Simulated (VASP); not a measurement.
# MnGa₃₁N₃₂: zero-field splitting by spin-spin coupling

MnGa₃₁N₃₂, defect, 64 atoms in the cell. PBE, spin-spin zero-field splitting; PAW potentials Ga_d, N, Mn_pv (PBE set).

Spin moment (muB): 4.

## Input

INCAR.step1:
```
SYSTEM = MnGa31N32
  PREC = Normal
  ENCUT = 400
  EDIFF = 1E-6
  NELM = 200
  ALGO = Normal
  ISMEAR = 0
  SIGMA = 0.01
  LREAL = Auto
  LASPH = .TRUE.
  LMAXMIX = 4
  LORBIT = 11
  LWAVE = .TRUE.
  LCHARG = .FALSE.
  GGA = PE
  ISYM = 0
  ISPIN = 2
  MAGMOM = 0.0625 0.0625 0.0625 0.0625 0.0625 0.0625 0.0625 0.0625 0.0625 0.0625 0.0625 0.0625 0.0625 0.0625 0.0625 0.0625 0.0625 0.0625 0.0625 0.0625 0.0625 0.0625 0.0625 0.0625 0.0625 0.0625 0.0625 0.0625 0.0625 0.0625 0.0625 0.0625 0.0625 0.0625 0.0625 0.0625 0.0625 0.0625 0.0625 0.0625 0.0625 0.0625 0.0625 0.0625 0.0625 0.0625 0.0625 0.0625 0.0625 0.0625 0.0625 0.0625 0.0625 0.0625 0.0625 0.0625 0.0625 0.0625 0.0625 0.0625 0.0625 0.0625 0.0625 0.0625
  NBANDS = 312
  IBRION = 2
  NSW = 80
  EDIFFG = -0.01
  NUPDOWN = 4
```

INCAR.step2, as INCAR.step1 but for:
```
- LREAL = Auto
- LASPH = .TRUE.
- LWAVE = .TRUE.
- LCHARG = .FALSE.
- ISYM = 0
- IBRION = 2
- NSW = 80
- EDIFFG = -0.01
+ LREAL = F
+ LASPH = T
+ LWAVE = F
+ LCHARG = F
+ ISYM = 3
+ LDMATRIX = T
+ PRECFOCK = Fast
+ ISTART = 1
```

KPOINTS:
```
k-points
0
Gamma
  1 1 1
```

POSCAR.step1:
```
MnGa31N32
1.0
    9.1000000000      0.0000000000      0.0000000000
    0.0000000000      9.1000000000      0.0000000000
    0.0000000000      0.0000000000      9.1000000000
Ga N Mn
31 32 1
Direct
   -0.0024395200      0.2490427800      0.2492618100
    0.2482878600     -0.0019599600      0.2505750600
    0.2491079000      0.2481448600      0.0025328500
    0.0001746700     -0.0003636000      0.5007267900
   -0.0008499300      0.2517222100      0.7482939100
    0.2485474800     -0.0001717300      0.7491392100
    0.2515223500      0.2482192600      0.4991736600
    0.0002344000      0.5005888700      0.0010696000
    0.0003467300      0.7523838900      0.2494492800
    0.2501599700      0.5009050000      0.2496197000
    0.2496439800      0.7494556000     -0.0007421000
   -0.0012742100      0.4993538200      0.4982639800
    0.0003756300      0.7482149100      0.7522189300
    0.2518186000      0.5011663500      0.7497240300
    0.2493117900      0.7512944600      0.5001514700
    0.5005653000     -0.0008362200      0.0011188400
    0.4990752700      0.2500672900      0.2480552000
    0.7492318600      0.0004971900      0.2494550300
    0.7494585400      0.2508107500     -0.0001333900
    0.5013056900     -0.0026996700      0.5005675200
    0.5005000300      0.2482545500      0.7485234500
    0.7509053400     -0.0012241500      0.7492470100
    0.7505981500      0.2495797800      0.5004649600
    0.4989927800      0.5002676900      0.0011269500
    0.5002981200      0.7475406100      0.2506548100
    0.7500055600      0.4989505300      0.2514661100
    0.7480335700      0.7519925000     -0.0007509700
    0.5016637900      0.4998925500      0.4984853700
    0.5000450300      0.7503040200      0.7505336900
    0.7511017500      0.4989590200      0.7504793600
    0.7507467700      0.7496431600      0.4989158500
    0.1238940600      0.1257604200      0.1258145400
    0.1240329200      0.3734750400      0.3762954000
    0.3732401400      0.1251140900      0.3740581800
    0.3730189600      0.3750750800      0.1247310600
    0.1265137300      0.1274242200      0.6247331500
    0.1260606100      0.3760818900      0.8743663700
    0.3739906100      0.1267001900      0.8745391500
    0.3749105100      0.3746202000      0.6247928400
    0.1242779000      0.6257572300      0.1263120000
    0.1245303200      0.8734290300      0.3749937900
    0.3733116800      0.6242390000      0.3762842600
    0.3774767600      0.8753496500      0.1237734800
    0.1257914400      0.6224816900      0.6241787200
    0.1266042800      0.8757532200      0.8734288500
    0.3731194900      0.6258735700      0.8748863500
    0.3742893200      0.8753893400      0.6243105300
    0.6228369800      0.1258225400      0.1242297800
    0.6238414900      0.3734802200      0.3752117300
    0.8740583100      0.1256209900      0.3746460900
    0.8761201500      0.3745159700      0.1242236000
    0.6227850100      0.1237372200      0.6257260900
    0.6282793600      0.3735700600      0.8738041500
    0.8753082200      0.1254607000      0.8741986200
    0.8750250200      0.3731812700      0.6246134000
    0.6259239800      0.6267259700      0.1247560700
    0.6246559200      0.8754341600      0.3761498700
    0.8754722700      0.6241188100      0.3753296100
    0.8759979600      0.8741606300      0.1234793600
    0.6254968600      0.6253406400      0.6259971500
    0.6250375800      0.8742363100      0.8744632300
    0.8738165300      0.6239064600      0.8743281800
    0.8744134800      0.8761603100      0.6236015000
   -0.0001094300     -0.0007008500      0.0015700400
```

Commands (each step's output is kept before the next begins):
```
cat potpaw_PBE.64/Ga_d/POTCAR potpaw_PBE.64/N/POTCAR potpaw_PBE.64/Mn_pv/POTCAR > POTCAR
cp INCAR.step1 INCAR
cp POSCAR.step1 POSCAR
mpirun -np 4 vasp_gam > vasp.out
cp CONTCAR POSCAR
cp INCAR.step2 INCAR
mpirun -np 4 vasp_gam > vasp.out
```

## Result

- D (MHz): -6932
- D (cm^-1): -0.231
- E (MHz): 12

Limits: The spin-orbit part of D isn't included; other total spins weren't compared; the defect repeats every 9.1 Å, so neighbours still act on it.

VASP 6.6.1 took 872 s on 4 cores (Intel Xeon 6975P-C (Granite Rapids)), a shared host.
